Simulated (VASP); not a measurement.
Method: PBE GGA, VASP's PBE PAW potentials (set 64) (plane waves; VASP 6.6.1).

The input files of a VASP run:

**INCAR**
```
SYSTEM = ZrN
PREC = Accurate
ENCUT = 400
EDIFF = 1E-6
NELM = 100
ALGO = Normal
LREAL = .FALSE.
LASPH = .TRUE.
ISMEAR = -1
SIGMA = 0.05
GGA = PE
LMAXMIX = 4
LWAVE = .FALSE.
LCHARG = .FALSE.
ISIF = 2
```

File KPOINTS:
```
Automatic mesh
0
Gamma
8 8 8
0 0 0
```

File POSCAR:
```
ZrN
1
    0.0000000000     2.3399210000     2.3399210000
    2.3399210000     0.0000000000     2.3399210000
    2.3399210000     2.3399210000     0.0000000000
Zr N
1 1
Direct
  0.5000000000   0.5000000000   0.5000000000
  0.0000000000   0.0000000000   0.0000000000
```

POTCAR, in this order: Zr_sv N (PBE.64 set). Program: vasp_std.

Output

OSZICAR:
```
       N       E                     dE             d eps       ncg     rms          rms(c)
DAV:   1     0.915453874523E+02    0.91545E+02   -0.79223E+03   704   0.112E+03
DAV:   2    -0.169054897764E+02   -0.10845E+03   -0.10248E+03   864   0.314E+02
DAV:   3    -0.236918411324E+02   -0.67864E+01   -0.67175E+01  1168   0.673E+01
DAV:   4    -0.237988022370E+02   -0.10696E+00   -0.10693E+00   824   0.680E+00
DAV:   5    -0.238001703547E+02   -0.13681E-02   -0.13681E-02  1008   0.687E-01    0.195E+01
DAV:   6    -0.204459222585E+02    0.33542E+01   -0.18498E+01   828   0.323E+01    0.830E+00
DAV:   7    -0.203370280412E+02    0.10889E+00   -0.12559E+00   880   0.847E+00    0.547E+00
DAV:   8    -0.203149688054E+02    0.22059E-01   -0.23098E-01   808   0.424E+00    0.885E-01
DAV:   9    -0.203106059744E+02    0.43628E-02   -0.48477E-02   876   0.145E+00    0.426E-01
DAV:  10    -0.203102859081E+02    0.32007E-03   -0.47849E-03   804   0.740E-01    0.188E-01
DAV:  11    -0.203102503216E+02    0.35587E-04   -0.31936E-04   780   0.209E-01    0.359E-02
DAV:  12    -0.203102477596E+02    0.25621E-05   -0.94259E-06  1040   0.276E-02    0.452E-03
DAV:  13    -0.203102479840E+02   -0.22439E-06   -0.66809E-07   504   0.821E-03
   1 F= -.20310248E+02 E0= -.20305164E+02  d E =-.101675E-01
```

### OUTCAR
```
------------------------ aborting loop because EDIFF is reached ----------------------------------------
  FORCE on cell =-STRESS in cart. coord.  units (eV):
  Direction    XX          YY          ZZ          XY          YZ          ZX
  --------------------------------------------------------------------------------------
  Total       -2.3175038     -2.3175038     -2.3175038      0.0000000      0.0000000     -0.0000000
  in kB     -144.9097024   -144.9097024   -144.9097024      0.0000000      0.0000000     -0.0000000
  external PRESSURE =    -144.9097024 kB  Pullay stress =       0.0000000 kB
  volume of cell :       25.62
      direct lattice vectors                 reciprocal lattice vectors
     0.000000000  2.339921000  2.339921000    -0.213682428  0.213682428  0.213682428
     2.339921000  0.000000000  2.339921000     0.213682428 -0.213682428  0.213682428
     2.339921000  2.339921000  0.000000000     0.213682428  0.213682428 -0.213682428
  FREE ENERGIE OF THE ION-ELECTRON SYSTEM (eV)
  ---------------------------------------------------
  free  energy   TOTEN  =       -20.3102479840 eV

  energy  without entropy=      -20.3000804476  energy(sigma->0) =      -20.30516422
```
(Selected blocks of OUTCAR.)

At this cut-off the stress carries a Pulay error, which pulls relaxed volumes low.

The structure comes from a computed database's ZrN entry; how it stands against other phases isn't given here. The cell was not relaxed at this level. The electron count is odd and the run is not spin-polarised, which forces a metal.
